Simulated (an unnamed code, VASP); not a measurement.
# GeCl2: VASP beside the unnamed code, part 2 of 2

Wanted: the spread between two codes on one cell, functional and k mesh. The cell is generated by rule, not measured, and may not be a known phase. The cell is taken from a series of runs on this material, whose earlier steps may have relaxed, scaled, displaced or heated it; both programs get it as it stands.

VASP 6.6.1 and the unnamed code.

So far, pressure: step 4 (comparison) 0.352.

### Step 6. VASP: single point, PBEsol, pair 2

Level of this step: PBEsol; plane waves and PAW (Ge_d, Cl); invented cell (VASP).

The same cell, functional, mesh and smearing now go to VASP, with its own data sets.

INCAR reads:

```
SYSTEM = GeCl2
PREC = Accurate
ENCUT = 500
EDIFF = 1E-06
NELM = 120
ISMEAR = 0
SIGMA = 0.02
LREAL = .FALSE.
ALGO = Normal
GGA = PS
NBANDS = 34
LORBIT = 11
LWAVE = .FALSE.
LCHARG = .FALSE.
ISIF = 2
LASPH = .TRUE.
GGA_COMPAT = .FALSE.
EFERMI = MIDGAP
KPAR = 2
```

POSCAR reads:

```
GeCl2
1.0
    0.0000000000     -3.2449479433     -3.2449479433
    0.0000000000      3.2449479433     -3.2449479433
    6.4898958866      0.0000000000      0.0000000000
Ge Cl
2 4
Direct
    0.5338988489      0.5338988489      0.5000000000
    0.9661011511      0.9661011511      0.0000000000
    0.9932528515      0.5067471485      0.7500000000
    0.5067471485      0.9932528515      0.2500000000
    0.9932528515      0.5067471485      0.2500000000
    0.5067471485      0.9932528515      0.7500000000
```

KPOINTS reads:

```
Automatic mesh
0
Gamma
6 6 4
0 0 0
```

PAW data sets: Ge_d and Cl (PBE family, release 64).

The run is started by

```
> mpirun -np 2 vasp_std
```

Numbers of over 12 decimals in the logs are rounded to 6 here.

Log:

```text
[banner, memory and clock lines left out]
running    2 mpi-ranks, on    1 nodes
[...]
[... a notice as in an earlier step ...]

 LDA part: xc-table for (Slater+PW92), standard interpolation
 POSCAR, INCAR and KPOINTS ok, starting setup
[...]
entering main loop
       N       E                     dE             d eps       ncg     rms          rms(c)
DAV:   1     0.589755952413E+03    0.58976E+03   -0.25177E+04  3322   0.307E+03
DAV:   2     0.885076499867E+02   -0.50125E+03   -0.48787E+03  2852   0.782E+02
DAV:   3    -0.157502411441E+02   -0.10426E+03   -0.10152E+03  3270   0.199E+02
DAV:   4    -0.223768948012E+02   -0.66267E+01   -0.65773E+01  2958   0.599E+01
[...]
DAV:  12    -0.217678878191E+02   -0.89028E-05   -0.15300E-05  2922   0.257E-02    0.745E-03
DAV:  13    -0.217678930553E+02   -0.52362E-05   -0.10786E-05  2586   0.237E-02    0.181E-03
DAV:  14    -0.217678930214E+02    0.33952E-07   -0.62075E-07  1936   0.728E-03
   1 F= -.21767893E+02 E0= -.21767893E+02  d E =0.000000E+00
```

Parts of OUTCAR (step 6):

```text
  Total        0.2504706      0.8715966      0.9621903      0.0000000      0.0000000      0.0000000
  in kB        2.9361901     10.2174598     11.2794614      0.0000000      0.0000000      0.0000000
  external PRESSURE =       8.1443704 kB  Pullay stress =       0.0000000 kB

 POSITION                                       TOTAL-FORCE (eV/Angst)
 -----------------------------------------------------------------------------------
      3.24495      0.00000     -3.46495         0.000000      0.000000     -0.233326
      0.00000      0.00000     -6.26990         0.000000      0.000000      0.233326
      4.86742     -1.57869     -4.86742         0.000000     -0.025378      0.000000
      1.62247      1.57869     -4.86742        -0.000000      0.025378      0.000000
      1.62247     -1.57869     -4.86742        -0.000000     -0.025378      0.000000
      4.86742      1.57869     -4.86742        -0.000000      0.025378      0.000000
 -----------------------------------------------------------------------------------
    total drift:                               -0.000000      0.000000     -0.000000

  FREE ENERGIE OF THE ION-ELECTRON SYSTEM (eV)
  ---------------------------------------------------
  free  energy   TOTEN  =       -21.7678930214 eV

  energy  without entropy=      -21.7678930214  energy(sigma->0) =      -21.76789302

[... 2 parts as in an earlier step ...]

[... 1 further part left out ...]
[key lines of the parts left out:]
E-fermi :   3.4830
```

The run ends at a pressure of 0.81 GPa, with forces up to 0.23 eV/Å.

### Step 7. Comparison

Compared:

```csv
quantity,unnamed code,VASP,difference
pressure (GPa),0.88,0.81,+0.07
gap on the k mesh (eV),2.402,2.405,-0.003
```

Forces (eV/Å; atoms numbered as in POSCAR):

| atom | unnamed code x, y, z | VASP x, y, z |
| --- | --- | --- |
| Ge1 | 0.000, 0.000, -0.235 | 0.000, 0.000, -0.233 |
| Ge2 | 0.000, 0.000, 0.235 | 0.000, 0.000, 0.233 |
| Cl3 | 0.000, -0.023, 0.000 | 0.000, -0.025, 0.000 |
| Cl4 | 0.000, 0.023, 0.000 | 0.000, 0.025, 0.000 |
| Cl5 | 0.000, -0.023, 0.000 | 0.000, -0.025, 0.000 |
| Cl6 | 0.000, 0.023, 0.000 | 0.000, 0.025, 0.000 |

The forces differ by 1.2 meV/Å r.m.s., which is 1.5 % of the r.m.s. force of 0.079 eV/Å (both taken over all components). A gap on the mesh is an upper bound, since the band edges may lie between its points.

### Step 8. VASP: single point, PBEsol, pair 3

With cell and atoms fixed, the geometry can't cause a difference; cores, projectors, grids and the points listed under the comparison can.

INCAR is that of step 6.

POSCAR reads:

```
GeCl2
1.0
    0.0000000000     -3.2449479433     -3.2449479433
    0.0000000000      3.2449479433     -3.2449479433
    6.4898958866      0.0000000000      0.0000000000
Ge Cl
2 4
Direct
    0.5493074166      0.5493074166      0.5000000000
    0.9506925834      0.9506925834      0.0000000000
    0.9901859658      0.5098140342      0.7500000000
    0.5098140342      0.9901859658      0.2500000000
    0.9901859658      0.5098140342      0.2500000000
    0.5098140342      0.9901859658      0.7500000000
```

KPOINTS is that of step 6.

The run is started by

```
> mpirun -np 2 vasp_std
```

Log:

```text
[... set-up lines as in an earlier step ...]
 entering main loop
       N       E                     dE             d eps       ncg     rms          rms(c)
DAV:   1     0.588789002212E+03    0.58879E+03   -0.24949E+04  3280   0.301E+03
DAV:   2     0.899890769404E+02   -0.49880E+03   -0.48567E+03  2764   0.767E+02
DAV:   3    -0.157681798583E+02   -0.10576E+03   -0.10264E+03  3288   0.198E+02
DAV:   4    -0.223445924025E+02   -0.65764E+01   -0.65316E+01  2982   0.594E+01
[...]
DAV:  12    -0.218037615045E+02   -0.97087E-05   -0.17021E-05  2896   0.247E-02    0.654E-03
DAV:  13    -0.218037679191E+02   -0.64146E-05   -0.11129E-05  2530   0.212E-02    0.191E-03
DAV:  14    -0.218037679741E+02   -0.54953E-07   -0.68733E-07  1992   0.703E-03
   1 F= -.21803768E+02 E0= -.21803768E+02  d E =0.000000E+00
```

Hardware: 2 MPI ranks of AMD EPYC 7R43 (Zen 3), shared host.

From OUTCAR (step 8):

```text
  Total        0.7085531      1.9360671      2.0117231      0.0000000      0.0000000      0.0000000
  in kB        8.3061506     22.6959207     23.5828117      0.0000000      0.0000000      0.0000000
  external PRESSURE =      18.1949610 kB  Pullay stress =       0.0000000 kB

 POSITION                                       TOTAL-FORCE (eV/Angst)
 -----------------------------------------------------------------------------------
      3.24495      0.00000     -3.56495        -0.000000      0.000000     -0.153173
      0.00000      0.00000     -6.16990        -0.000000      0.000000      0.153173
      4.86742     -1.55878     -4.86742        -0.000000     -0.125890      0.000000
      1.62247      1.55878     -4.86742        -0.000000      0.125890      0.000000
      1.62247     -1.55878     -4.86742         0.000000     -0.125890      0.000000
      4.86742      1.55878     -4.86742        -0.000000      0.125890      0.000000
 -----------------------------------------------------------------------------------
    total drift:                                0.000000     -0.000000     -0.000000

  FREE ENERGIE OF THE ION-ELECTRON SYSTEM (eV)
  ---------------------------------------------------
  free  energy   TOTEN  =       -21.8037679741 eV

  energy  without entropy=      -21.8037679741  energy(sigma->0) =      -21.80376797

[... 2 parts as in an earlier step ...]

[... 1 further part left out ...]
[key lines of the parts left out:]
E-fermi :   3.4862
```

The run ends at a pressure of 1.82 GPa, with forces up to 0.15 eV/Å.

### Step 9. The unnamed code: single point, PBEsol, pair 3

The same cell, functional, mesh and smearing now go to the unnamed code, which takes its cutoff from its data sets.

The cell is taken from a series of runs on this material, whose earlier steps may have relaxed, scaled, displaced or heated it; both programs get it as it stands.

input.yaml reads:

```yaml
crystal:
  lattice:
    - [0.0, -3.2449479433, -3.2449479433]
    - [0.0, 3.2449479433, -3.2449479433]
    - [6.4898958866, 0.0, 0.0]
  atoms:
    - { symbol: Ge, position: [0.5493074166, 0.5493074166, 0.5] }
    - { symbol: Ge, position: [-0.0493074166, -0.0493074166, 0.0] }
    - { symbol: Cl, position: [-0.0098140342, 0.5098140342, 0.75] }
    - { symbol: Cl, position: [0.5098140342, -0.0098140342, 0.25] }
    - { symbol: Cl, position: [-0.0098140342, 0.5098140342, 0.25] }
    - { symbol: Cl, position: [0.5098140342, -0.0098140342, 0.75] }
kpoints:
  mp_grid: { grid: [6, 6, 4] }
hamiltonian:
  xc: pbesol
scf:
  occupations: { method: gaussian, width: 0.02 }
output:
  forces: true
  stress: true
  eigenvalues: true
```

The run is started by

```
> dft run input.yaml --threads 4 --pin off --max-ram 7168MiB --backend cpu --events-out ev --progress --plain --runs-dir out
```

Log:

```text
[...]
Crystal: 6 atoms, lattice volume = 136.673 Å³
Basis set: ecut = 420 eV, 2701 PW (Γ), exchange–correlation on 64×64×90 points (8 copies of the dense FFT grid, shifted against one another)
Bands: 34, of which v1, the nominal top of the filled ones, is band 28 counted from 1 (27 counted from 0)
Symmetry: 8 space group operations
[...]
k-points: 39 of 144
[...]
k-point 0: bands = [... 24 lower, 3.3272, 3.5947, 3.6861, 3.8890, 6.9159, 7.1987, 7.4668, 7.6961, ... 1 higher]
  k-point 1: bands = [... 24 lower, 3.3083, 3.4186, 3.4848, 3.5388, 7.2854, 7.2964, 7.5076, 7.6399, ... 1 higher]
  k-point 2: bands = [... 24 lower, 3.2222, 3.2222, 3.2261, 3.2261, 7.1889, 7.1889, 8.3224, 8.3224, ... 1 higher]
  k-point 38: bands = [... 24 lower, 3.7075, 3.7075, 3.8293, 3.8293, 8.5484, 8.5484, 9.1136, 9.1136, ... 1 higher]
[key lines of the parts left out:]
SCF converged after 7 iterations
Free energy (F): -12754.191061 eV
Fermi energy:    5.558116 eV
P = ⅓ Tr σ = 1.8768 GPa (18.768 kbar)
```

It took 2.2 s on 4 threads of Arm Neoverse V2, shared host; peak memory 0.5 GiB.

For the pressure, step 4 gave 0.352; this run, with other positions, gives 1.88 (+434 %).

### Step 10. Comparison

Both answers:

```
              quantity  unnamed  VASP  difference
        pressure (GPa)    1.88   1.82       +0.06
gap on the k mesh (eV)   2.361  2.362      -0.001
```

Forces (eV/Å; atoms numbered as in POSCAR):

| atom | unnamed code x, y, z | VASP x, y, z |
| --- | --- | --- |
| Ge1 | 0.000, 0.000, -0.156 | 0.000, 0.000, -0.153 |
| Ge2 | 0.000, 0.000, 0.156 | 0.000, 0.000, 0.153 |
| Cl3 | 0.000, -0.123, 0.000 | 0.000, -0.126, 0.000 |
| Cl4 | 0.000, 0.123, 0.000 | 0.000, 0.126, 0.000 |
| Cl5 | 0.000, -0.123, 0.000 | 0.000, -0.126, 0.000 |
| Cl6 | 0.000, 0.123, 0.000 | 0.000, 0.126, 0.000 |

The forces differ by 1.9 meV/Å r.m.s., which is 2.5 % of the r.m.s. force of 0.078 eV/Å (both taken over all components). A gap on the mesh is an upper bound, since the band edges may lie between its points.

### Step 11. Summary of results

```yaml
r_m_s_force_difference_single_point_pbesol_pair_1: 0.75 meV/Å
r_m_s_force_difference_single_point_pbesol_pair_2: 1.2 meV/Å
r_m_s_force_difference_single_point_pbesol_pair_3: 1.9 meV/Å
```

The r.m.s. force difference is 1.9 meV/Å (single point, PBEsol, pair 3), within the 12 meV/Å picked in this series as the mark of a large difference. 5 further pairs of this series are not shown here. Such differences can come from data sets, numerical settings and the points named under the comparisons, not from the functional's error against experiment.

[Lines on the potential files, build, host, timing and source positions are cut from VASP's logs without a mark.]

[Logs are printed without paths, hosts, clocks, repeated set-up lines and the standing remarks that a program may print on its own settings, such as how far it seeks lower states.]

[Hosts, paths, dates, database ids (printed as entryN), source tags and the programs' standing remarks are cut or masked in the printed files.]

[VASP runs that did not converge can be left out without a line of their own.]
